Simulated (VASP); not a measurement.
Calculation: PBE GGA, VASP's PBE PAW potentials (set 64) (plane waves; VASP).

The input files of a VASP run:

File KPOINTS:
```
k-points along high-symmetry lines
15
Line-mode
Reciprocal
  0.000000   0.000000   0.000000 ! GAMMA
  0.500000   0.000000   0.500000 ! X

  0.500000   0.000000   0.500000 ! X
  0.625000   0.250000   0.625000 ! U

  0.375000   0.375000   0.750000 ! K
  0.000000   0.000000   0.000000 ! GAMMA

  0.000000   0.000000   0.000000 ! GAMMA
  0.500000   0.500000   0.500000 ! L

  0.500000   0.500000   0.500000 ! L
  0.500000   0.250000   0.750000 ! W

  0.500000   0.250000   0.750000 ! W
  0.500000   0.000000   0.500000 ! X
```

### POSCAR
```
Mg2Ge
1
    0.0000000000     3.2060677739     3.2060677739
    3.2060677739     0.0000000000     3.2060677739
    3.2060677739     3.2060677739    -0.0000000000
Mg Ge
2 1
Direct
  0.2500000000   0.2500000000   0.2500000000
  0.7500000000   0.7500000000   0.7500000000
  1.0000000000   0.0000000000   0.0000000000
```

**INCAR**
```
SYSTEM = Mg2Ge
PREC = Accurate
ENCUT = 520
EDIFF = 1E-7
NELM = 100
ALGO = Normal
LREAL = .FALSE.
LASPH = .TRUE.
ISMEAR = 0
SIGMA = 0.05
GGA = PE
LMAXMIX = 4
LWAVE = .FALSE.
LCHARG = .FALSE.
LORBIT = 11
ICHARG = 11
```

POTCAR, in this order: Mg Ge_d (PBE.64 set). Program: vasp_std. Read from the step before: CHGCAR.

What VASP printed:

**OSZICAR**
```
       N       E                     dE             d eps       ncg     rms          rms(c)
DAV:   1     0.769759482916E+02    0.76976E+02   -0.90160E+03  2445   0.224E+03
DAV:   2     0.226455874936E+01   -0.74711E+02   -0.72554E+02  2445   0.415E+02
DAV:   3    -0.686086433481E+01   -0.91254E+01   -0.87848E+01  2925   0.958E+01
DAV:   4    -0.711108865122E+01   -0.25022E+00   -0.25004E+00  2740   0.166E+01
DAV:   5    -0.711701348222E+01   -0.59248E-02   -0.59244E-02  3058   0.272E+00
DAV:   6    -0.711721648102E+01   -0.20300E-03   -0.20299E-03  2802   0.416E-01
DAV:   7    -0.711722849147E+01   -0.12010E-04   -0.12011E-04  3417   0.935E-02
DAV:   8    -0.711722875058E+01   -0.25911E-06   -0.25880E-06  2746   0.106E-02
DAV:   9    -0.711722876294E+01   -0.12360E-07   -0.12437E-07  2150   0.222E-03
   1 F= -.71172288E+01 E0= -.71170507E+01  d E =-.356042E-03
```

File OUTCAR:
```
 val. band max:        3.4500097747   @ k =   0.0000   0.0000   0.0000

 cond. band min:       3.6052883689   @ k =   0.5000   0.0000   0.5000



 k-point     1 :       0.0000    0.0000    0.0000
  band No.  band energies     occupation
      1     -20.2452      2.00000
      2     -20.2452      2.00000
      3     -20.2452      2.00000
      4     -20.2278      2.00000
      5     -20.2278      2.00000
      6      -6.2392      2.00000
      7       3.4500      1.98393
      8       3.4500      1.98392
      9       3.4500      1.98392
     10       4.4160      0.00000
     11       6.2398      0.00000
     12       6.2398      0.00000
     13       6.2398      0.00000

 k-point     2 :       0.0357    0.0000    0.0357
  band No.  band energies     occupation
      1     -20.2453      2.00000
      2     -20.2452      2.00000
      3     -20.2452      2.00000
      4     -20.2278      2.00000
      5     -20.2278      2.00000
      6      -6.2252      2.00000
      7       3.2379      2.00000
      8       3.3967      1.99991
      9       3.3967      1.99991
     10       4.6395      0.00000
     11       6.1792      0.00000
     12       6.3155      0.00000
     13       6.3155      0.00000

 k-point     3 :       0.0714    0.0000    0.0714
  band No.  band energies     occupation
      1     -20.2453      2.00000
      2     -20.2451      2.00000
      3     -20.2451      2.00000
      4     -20.2278      2.00000
      5     -20.2278      2.00000
      6      -6.1831      2.00000
      7       2.8346      2.00000
      8       3.2531      2.00000
      9       3.2531      2.00000
     10       5.0706      0.00000
     11       6.0161      0.00000
     12       6.5259      0.00000
     13       6.5259      0.00000

 k-point     4 :       0.1071    0.0000    0.1071
  band No.  band energies     occupation
      1     -20.2454      2.00000
      2     -20.2450      2.00000
      3     -20.2450      2.00000
      4     -20.2279      2.00000
...
```

The density is held fixed in this step, so its total energy and stress have no physical meaning.

The compound is Mg2Ge in the antifluorite structure. It was relaxed first.
